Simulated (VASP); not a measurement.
Method: PBEsol GGA, VASP's PBE PAW potentials (set 64) (plane waves; VASP 6.6.1).

VASP input:

INCAR:
```
ALGO=Normal
EDIFF=1E-7
ENCUT=530
GGA=PS
IBRION=6
ISIF=3
ISMEAR=1
ISPIN=2
LASPH=T
LCHARG=F
LMAXMIX=4
LORBIT=10
LREAL=F
LWAVE=F
MAGMOM=-0.4
NELM=100
NFREE=2
NSW=1
POTIM=0.015
PREC=Accurate
SIGMA=0.1
SYSTEM=Mn
```

KPOINTS:
```
Automatic mesh
0
Gamma
17 17 17
0 0 0
```

**POSCAR**
```
Mn
1
   -1.3733471806     1.3733471806     1.3733471806
    1.3733471806    -1.3733471806     1.3733471806
    1.3733471806     1.3733471806    -1.3733471806
Mn
1
Direct
  0.0000000000   0.0000000000   0.0000000000
```

POTCAR, in this order: Mn_pv (PBE.64 set). Program: vasp_std.

The run wrote:

File OSZICAR:
```
...
DAV:   6    -0.958731309446E+01   -0.11156E-05   -0.36237E-05 17358   0.100E-01    0.158E-02
DAV:   7    -0.958730855203E+01    0.45424E-05   -0.19261E-06 16760   0.188E-02    0.131E-03
DAV:   8    -0.958730854889E+01    0.31389E-08   -0.68210E-08  9388   0.444E-03
   7 F= -.95873085E+01 E0= -.95875930E+01  d E =0.853336E-03  mag=    -0.0000
       N       E                     dE             d eps       ncg     rms          rms(c)
DAV:   1    -0.969620336156E+01   -0.10889E+00   -0.18468E+00 55530   0.232E+01    0.283E+00
DAV:   2    -0.959880333125E+01    0.97400E-01   -0.37662E-01 54566   0.112E+01    0.741E-01
DAV:   3    -0.959122350495E+01    0.75798E-02   -0.17776E-02 54166   0.233E+00    0.318E-01
DAV:   4    -0.958956087254E+01    0.16626E-02   -0.22980E-03 57556   0.492E-01    0.936E-02
DAV:   5    -0.958943785679E+01    0.12302E-03   -0.27922E-04 55250   0.315E-01    0.196E-02
DAV:   6    -0.958944039648E+01   -0.25397E-05   -0.89150E-06 54228   0.498E-02    0.954E-03
DAV:   7    -0.958944084389E+01   -0.44741E-06   -0.54282E-07 55962   0.108E-02    0.987E-04
DAV:   8    -0.958944090294E+01   -0.59052E-07   -0.20114E-08 26970   0.264E-03
   8 F= -.95894409E+01 E0= -.95897559E+01  d E =0.944969E-03  mag=    -0.0000
       N       E                     dE             d eps       ncg     rms          rms(c)
DAV:   1    -0.966471483313E+01   -0.75274E-01   -0.11026E+00 56952   0.121E+01    0.220E+00
DAV:   2    -0.959884439684E+01    0.65870E-01   -0.11338E-01 57612   0.454E+00    0.689E-01
DAV:   3    -0.959007819112E+01    0.87662E-02   -0.19883E-02 57020   0.140E+00    0.147E-01
DAV:   4    -0.958954227620E+01    0.53591E-03   -0.10100E-03 53776   0.587E-01    0.717E-02
DAV:   5    -0.958943525641E+01    0.10702E-03   -0.14531E-04 56384   0.216E-01    0.234E-02
DAV:   6    -0.958944042889E+01   -0.51725E-05   -0.85537E-06 59480   0.434E-02    0.680E-03
DAV:   7    -0.958944079885E+01   -0.36996E-06   -0.37908E-07 54838   0.925E-03    0.839E-04
DAV:   8    -0.958944078703E+01    0.11820E-07   -0.45706E-09 26552   0.113E-03
   9 F= -.95894408E+01 E0= -.95897558E+01  d E =0.945018E-03  mag=    -0.0000
       N       E                     dE             d eps       ncg     rms          rms(c)
DAV:   1    -0.959354549381E+01   -0.41047E-02   -0.94932E-01 57116   0.115E+01    0.133E+00
DAV:   2    -0.957730508783E+01    0.16240E-01   -0.50739E-02 56636   0.321E+00    0.517E-01
DAV:   3    -0.958150918850E+01   -0.42041E-02   -0.12177E-02 58120   0.107E+00    0.186E-01
DAV:   4    -0.958778122237E+01   -0.62720E-02   -0.29521E-03 60138   0.695E-01    0.501E-02
DAV:   5    -0.958924339011E+01   -0.14622E-02   -0.19328E-04 55334   0.169E-01    0.253E-02
DAV:   6    -0.958943959291E+01   -0.19620E-03   -0.78633E-06 55964   0.432E-02    0.218E-03
DAV:   7    -0.958943744912E+01    0.21438E-05   -0.14185E-07 36626   0.617E-03    0.946E-04
DAV:   8    -0.958943857639E+01   -0.11273E-05   -0.14254E-08 26778   0.178E-03    0.343E-04
DAV:   9    -0.958943899631E+01   -0.41992E-06   -0.23284E-09 26512   0.829E-04    0.179E-04
DAV:  10    -0.958943929234E+01   -0.29603E-06   -0.58159E-10 26422   0.381E-04    0.222E-05
DAV:  11    -0.958943930421E+01   -0.11867E-07   -0.12252E-10 26322   0.178E-04
  10 F= -.95894393E+01 E0= -.95897543E+01  d E =0.945009E-03  mag=     0.0000
       N       E                     dE             d eps       ncg     rms          rms(c)
DAV:   1    -0.966472899801E+01   -0.75290E-01   -0.11492E+00 56572   0.124E+01    0.220E+00
DAV:   2    -0.959886261888E+01    0.65866E-01   -0.11322E-01 57144   0.459E+00    0.690E-01
DAV:   3    -0.959008326636E+01    0.87794E-02   -0.19954E-02 56040   0.140E+00    0.147E-01
DAV:   4    -0.958954868107E+01    0.53459E-03   -0.10351E-03 53642   0.596E-01    0.721E-02
DAV:   5    -0.958943527439E+01    0.11341E-03   -0.14824E-04 56556   0.218E-01    0.234E-02
DAV:   6    -0.958943914584E+01   -0.38715E-05   -0.86124E-06 59256   0.434E-02    0.682E-03
DAV:   7    -0.958943928037E+01   -0.13453E-06   -0.38513E-07 55006   0.937E-03    0.829E-04
DAV:   8    -0.958943928230E+01   -0.19324E-08   -0.48791E-09 26698   0.116E-03
  11 F= -.95894393E+01 E0= -.95897543E+01  d E =0.945027E-03  mag=     0.0000
       N       E                     dE             d eps       ncg     rms          rms(c)
DAV:   1    -0.965630126417E+01   -0.66862E-01   -0.87089E-01 57068   0.112E+01    0.121E+00
DAV:   2    -0.961952066924E+01    0.36781E-01   -0.35803E-02 56712   0.285E+00    0.540E-01
DAV:   3    -0.959791533273E+01    0.21605E-01   -0.13790E-02 59190   0.128E+00    0.163E-01
DAV:   4    -0.959058459230E+01    0.73307E-02   -0.27971E-03 57654   0.660E-01    0.466E-02
DAV:   5    -0.958958212980E+01    0.10025E-02   -0.12031E-04 55538   0.143E-01    0.258E-02
DAV:   6    -0.958943745389E+01    0.14468E-03   -0.60758E-06 56012   0.412E-02    0.368E-03
DAV:   7    -0.958944029055E+01   -0.28367E-05   -0.24174E-07 41738   0.776E-03    0.100E-03
DAV:   8    -0.958943982613E+01    0.46442E-06   -0.12849E-08 26844   0.180E-03    0.173E-04
DAV:   9    -0.958943955635E+01    0.26977E-06   -0.25084E-09 26466   0.917E-04    0.983E-05
DAV:  10    -0.958943942055E+01    0.13580E-06   -0.44078E-10 26344   0.336E-04    0.271E-05
DAV:  11    -0.958943939695E+01    0.23602E-07   -0.93526E-11 26320   0.149E-04
  12 F= -.95894394E+01 E0= -.95897544E+01  d E =0.945011E-03  mag=    -0.0000
       N       E                     dE             d eps       ncg     rms          rms(c)
DAV:   1    -0.966481973511E+01   -0.75380E-01   -0.11648E+00 56972   0.126E+01    0.220E+00
DAV:   2    -0.959885548802E+01    0.65964E-01   -0.11242E-01 57386   0.452E+00    0.690E-01
DAV:   3    -0.959008290540E+01    0.87726E-02   -0.19822E-02 56756   0.139E+00    0.146E-01
DAV:   4    -0.958954067083E+01    0.54223E-03   -0.10277E-03 53650   0.593E-01    0.705E-02
DAV:   5    -0.958943526012E+01    0.10541E-03   -0.14120E-04 56504   0.213E-01    0.232E-02
DAV:   6    -0.958943911866E+01   -0.38585E-05   -0.80578E-06 59768   0.415E-02    0.668E-03
DAV:   7    -0.958943928142E+01   -0.16276E-06   -0.33084E-07 54692   0.826E-03    0.831E-04
DAV:   8    -0.958943927797E+01    0.34470E-08   -0.44425E-09 26650   0.111E-03
  13 F= -.95894393E+01 E0= -.95897543E+01  d E =0.945020E-03  mag=    -0.0000
       N       E                     dE             d eps       ncg     rms          rms(c)
DAV:   1    -0.961971672634E+01   -0.30277E-01   -0.24234E+00 10452   0.541E+01    0.659E-01
DAV:   2    -0.961266477055E+01    0.70520E-02   -0.13801E-01  6680   0.555E+00    0.406E-01
DAV:   3    -0.959082005680E+01    0.21845E-01   -0.24800E-02  8964   0.192E+00    0.218E-02
DAV:   4    -0.959067187869E+01    0.14818E-03   -0.82528E-04  6932   0.469E-01    0.143E-02
DAV:   5    -0.959055508475E+01    0.11679E-03   -0.43468E-06  7120   0.313E-02    0.612E-04
DAV:   6    -0.959055626574E+01   -0.11810E-05   -0.11479E-07  4368   0.580E-03    0.280E-04
DAV:   7    -0.959055567730E+01    0.58844E-06   -0.92652E-09  3532   0.164E-03    0.103E-04
DAV:   8    -0.959055502460E+01    0.65270E-06   -0.21244E-09  3360   0.833E-04    0.230E-05
DAV:   9    -0.959055502847E+01   -0.38690E-08   -0.52923E-10  3340   0.400E-04
  14 F= -.95905550E+01 E0= -.95909644E+01  d E =0.122812E-02  mag=    -0.0000
       N       E                     dE             d eps       ncg     rms          rms(c)
DAV:   1    -0.956658166141E+01    0.23973E-01   -0.78916E+00 11512   0.106E+02    0.313E-01
DAV:   2    -0.959171443158E+01   -0.25133E-01   -0.27252E-01  6604   0.749E+00    0.192E-01
DAV:   3    -0.959052214803E+01    0.11923E-02   -0.40040E-03  9308   0.179E+00    0.155E-02
DAV:   4    -0.959055225254E+01   -0.30105E-04   -0.39815E-04  6704   0.303E-01    0.633E-03
DAV:   5    -0.959055382976E+01   -0.15772E-05   -0.66218E-06  6988   0.399E-02    0.326E-03
DAV:   6    -0.959055502176E+01   -0.11920E-05   -0.15215E-07  4064   0.920E-03    0.388E-04
DAV:   7    -0.959055502831E+01   -0.65502E-08   -0.43048E-08  3328   0.392E-03
  15 F= -.95905550E+01 E0= -.95909644E+01  d E =0.122812E-02  mag=     0.0000
```

### OUTCAR
```
------------------------ aborting loop because EDIFF is reached ----------------------------------------
  FORCE on cell =-STRESS in cart. coord.  units (eV):
  Direction    XX          YY          ZZ          XY          YZ          ZX
  --------------------------------------------------------------------------------------
  Total        0.0347513      0.0347513      0.0347513     -0.0000000      0.0000000     -0.0000000
  in kB        5.3737966      5.3737966      5.3737966     -0.0000000      0.0000000     -0.0000000
  external PRESSURE =       5.3737966 kB  Pullay stress =       0.0000000 kB
  volume of cell :       10.36
      direct lattice vectors                 reciprocal lattice vectors
    -1.373347181  1.373347181  1.373347181     0.000000000  0.364073999  0.364073999
     1.373347181 -1.373347181  1.373347181     0.364073999  0.000000000  0.364073999
     1.373347181  1.373347181 -1.373347181     0.364073999  0.364073999  0.000000000
 POSITION                                       TOTAL-FORCE (eV/Angst)
 -----------------------------------------------------------------------------------
     -0.01500      0.00000      0.00000         0.000000      0.000000      0.000000
 -----------------------------------------------------------------------------------
    total drift:                                0.000108     -0.000001     -0.000000
  FREE ENERGIE OF THE ION-ELECTRON SYSTEM (eV)
  ---------------------------------------------------
  free  energy   TOTEN  =        -9.5905550283 eV

  energy  without entropy=       -9.5917831437  energy(sigma->0) =       -9.59096440

   1 f  =    0.000000 THz     0.000000 2PiTHz    0.000000 cm-1     0.000000 meV
             X         Y         Z           dx          dy          dz
      0.000000  0.000000  0.000000     0.707107    0.707107    0.000000

   2 f  =    0.000000 THz     0.000000 2PiTHz    0.000000 cm-1     0.000000 meV
             X         Y         Z           dx          dy          dz
      0.000000  0.000000  0.000000     0.707107   -0.707107    0.000000

   3 f  =    0.000000 THz     0.000000 2PiTHz    0.000000 cm-1     0.000000 meV
             X         Y         Z           dx          dy          dz
      0.000000  0.000000  0.000000     0.000000    0.000000    1.000000

 ELASTIC MODULI CONTR FROM IONIC RELAXATION (kBar)
 Direction    XX          YY          ZZ          XY          YZ          ZX
 --------------------------------------------------------------------------------
 XX           0.0000      0.0000      0.0000      0.0000      0.0000      0.0000
 YY           0.0000      0.0000      0.0000      0.0000      0.0000      0.0000
 ZZ           0.0000      0.0000      0.0000      0.0000      0.0000      0.0000
 XY           0.0000      0.0000      0.0000      0.0000      0.0000      0.0000
 YZ           0.0000      0.0000      0.0000      0.0000      0.0000      0.0000
 ZX           0.0000      0.0000      0.0000      0.0000      0.0000      0.0000
 --------------------------------------------------------------------------------

 TOTAL ELASTIC MODULI (kBar)
 Direction    XX          YY          ZZ          XY          YZ          ZX
 --------------------------------------------------------------------------------
 XX        3589.1060   2872.3947   2872.3947     -0.0000      0.0000      0.0000
 YY        2872.3947   3589.1060   2872.3947      0.0000      0.0000     -0.0000
 ZZ        2872.3947   2872.3947   3589.1060      0.0000      0.0000      0.0000
 XY          -0.0000      0.0000      0.0000   1516.8627      0.0000     -0.0000
 YZ           0.0000      0.0000      0.0000      0.0000   1516.8627      0.0000
 ZX           0.0000     -0.0000      0.0000     -0.0000      0.0000   1516.8627
 --------------------------------------------------------------------------------
```
(Selected blocks of OUTCAR.)

Finite-difference elastic constants of metals are sensitive to mesh and smearing; shear constants can be off by tens of GPa.

The structure comes from a measured Mn entry (Im-3m) of the Crystallography Open Database, whose conditions weren't checked. It was relaxed first, which changed the volume by -29 %.
